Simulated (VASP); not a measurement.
Level of theory: LDA (Ceperley-Alder, Perdew-Zunger) with spin-orbit coupling, VASP's LDA PAW potentials (set 64) (plane waves; VASP 6.6.1).

VASP ran on this input.

### KPOINTS_OPT
```
k-points along high-symmetry lines
8
Line-mode
Reciprocal
  0.000000   0.000000   0.000000 ! GAMMA
  0.000000   0.500000   0.000000 ! X

  0.000000   0.500000   0.000000 ! X
  0.500000   0.500000   0.000000 ! M

  0.500000   0.500000   0.000000 ! M
  0.000000   0.000000   0.000000 ! GAMMA

  0.000000   0.000000   0.000000 ! GAMMA
  0.500000   0.500000   0.500000 ! R

  0.500000   0.500000   0.500000 ! R
  0.000000   0.500000   0.000000 ! X

  0.500000   0.500000   0.500000 ! R
  0.500000   0.500000   0.000000 ! M
```

File POSCAR:
```
Ag2O
1
    4.6397837844     0.0000000000     0.0000000000
    0.0000000000     4.6397837844     0.0000000000
    0.0000000000     0.0000000000     4.6397837844
Ag O
4 2
Direct
  0.7500000000   0.2500000000   0.7500000000
  0.2500000000   0.7500000000   0.7500000000
  0.7500000000   0.7500000000   0.2500000000
  0.2500000000   0.2500000000   0.2500000000
  0.0000000000   0.0000000000   0.0000000000
  0.5000000000   0.5000000000   0.5000000000
```

**KPOINTS**
```
Automatic mesh
0
Gamma
5 5 5
0 0 0
```

**INCAR**
```
# general
SYSTEM     = Ag2O
PREC       = Accurate
ENCUT      = 520   # plane-wave cut-off (eV)
LREAL      = .FALSE.   # projection in real space or not
LASPH      = .TRUE.

# electronic loop
EDIFF      = 1E-6   # SCF stop (eV)
NELM       = 100   # most electronic steps
ALGO       = Normal   # blocked Davidson
LMAXMIX    = 4   # l cut-off of mixed one-centre charges

# smearing
ISMEAR     = 0   # Gaussian
SIGMA      = 0.05   # width (eV)

# functional
GGA_COMPAT = .FALSE.

# spin
MAGMOM     = 18*0
LSORBIT    = .TRUE.

# output
LWAVE      = .FALSE.
LCHARG     = .FALSE.
```

POTCAR, in this order: Ag O (LDA.64 set). Program: vasp_ncl.

Task: Estimate the energy per atom (σ→0), band gap (over mesh and band path).

Result: 
```yaml
energy per atom (σ→0): -4.465 eV/atom
band gap (over mesh and band path): 0.03 eV
```

File OSZICAR:
```
...
DAV:  13    -0.267906616275E+02    0.20955E-04   -0.10454E-04  1432   0.639E-02    0.127E-02
DAV:  14    -0.267906614942E+02    0.13330E-06   -0.20970E-06  1108   0.120E-02
   1 F= -.26790661E+02 E0= -.26790454E+02  d E =-.415098E-03  mag=    -0.0000     0.0000    -0.0000
       N       E                     dE             ncg
       N       E                     dE             ncg
       N       E                     dE             ncg
       N       E                     dE             ncg
       N       E                     dE             ncg
```

The compound is Ag2O in the cuprite structure. It was relaxed first, which changed the volume by -6 %.
